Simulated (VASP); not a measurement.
A cell of C (diamond) near equilibrium:

```
CELL_PARAMETERS angstrom
      0.00000     1.78672     1.78672
      1.78672     0.00000     1.78672
      1.78672     1.78672     0.00000
ATOMIC_POSITIONS crystal
  C  0.00000 0.00000 0.00000
  C  0.25000 0.25000 0.25000
```

Level of theory: PBE GGA, VASP's PBE PAW potentials (set 64) (plane waves; VASP).

| run | ΔE (meV/atom) | σxx | σyy | σzz | largest shear component, with its sign (GPa) | largest force (eV/Å) | gap (eV) |
|---|---|---|---|---|---|---|---|
| as it is | 0.0 | -0.68 | -0.68 | -0.68 | 0.00 | 0.000 | 4.14 |
| after one change | 4.0 | -0.39 | -0.63 | -0.39 | -11.23 | 0.058 | 4.11 |
Stress is in GPa, positive when the cell is compressed; gaps are those on the k-mesh, and 0.00 means metallic.

**Question.** Which change was made?
(A) biaxial strain of -2.0 % in the yz plane
(B) shear strain γ_xz = +2.0 %
(C) atom 1 (C) moved by -0.025 Å along z
(D) isotropic strain of -0.5 %

**Answer.** B, shear strain γ_xz = +2.0 %

The compound is C in the diamond structure.
